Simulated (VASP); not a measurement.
Calculation: PBEsol GGA, VASP's PBE PAW potentials (set 64) (plane waves; VASP 6.6.1).

Gaps are without spin-orbit coupling.

```json
{
  "volume_per_atom": "35.41 Å³/atom",
  "band gap (over mesh and band path)": "1.89 eV",
  "smallest direct gap (over mesh and band path)": "1.91 eV"
}
```

Which relaxed crystal gives these values?
A) BaTiO3, R3m (160)
B) BeCl2, Ibam (72)
C) CsPbCl3, R32 (155)
D) PbSe, Fm-3m (225)

C, CsPbCl3, R32 (155)
